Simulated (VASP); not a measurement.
Input:

```
CELL_PARAMETERS angstrom
      3.71095     0.00000     0.00000
     -1.85547     3.21378     0.00000
      0.00000     0.00000     5.86495
ATOMIC_POSITIONS crystal
  Gd 0.66667 0.33333 0.75112
  Gd 0.33333 0.66667 0.24888
  O  0.00000 0.00000 0.00000
  O  0.66667 0.33333 0.35409
  O  0.33333 0.66667 0.64591
```

All values below come from r2SCAN meta-GGA, VASP's PBE PAW potentials (set 64) (plane waves; VASP). Numerical set-up: 520 eV cut-off, 8×8×4 Γ-centred mesh, tetrahedra with Blöchl corrections, potentials Gd_3 O.

The 4f electrons are frozen in the core of the lanthanide potential, so 4f levels, which can set the real gap, and their magnetism are missing.

**Question.** Give the energies of bands 10 to 21 at the high-symmetry points, in eV from the valence-band maximum.

**Answer.** 
```csv
band,Γ,M,K,A,L,H
10,-2.78,-3.15,-2.54,-3.37,-3.95,-3.17
11,-2.78,-2.64,-2.25,-3.26,-2.56,-3.17
12,-2.77,-2.45,-2.25,-3.26,-2.19,-2.50
13,-2.75,-2.00,-2.04,-2.23,-1.86,-1.53
14,-2.75,-1.46,-2.04,-2.23,-1.51,-1.53
15,-2.16,-1.05,-1.29,-1.21,-1.43,-1.32
16,-0.46,-0.94,-0.95,-1.00,-0.90,-0.69
17,-0.46,-0.86,-0.95,-0.45,-0.75,-0.69
18,0.00,-0.40,-0.52,-0.45,-0.29,-0.54
19,5.15,4.89,4.57,6.21,5.97,5.34
20,5.61,6.59,6.45,6.24,6.04,6.00
21,5.61,6.79,6.45,6.24,6.83,6.83
```

The gap is indirect, 4.56 eV, from the valence maximum at Γ to the conduction minimum at K.

The structure comes from a computed database's Gd2O3 entry (P-3m1); how it stands against other phases isn't given here. It was relaxed first.
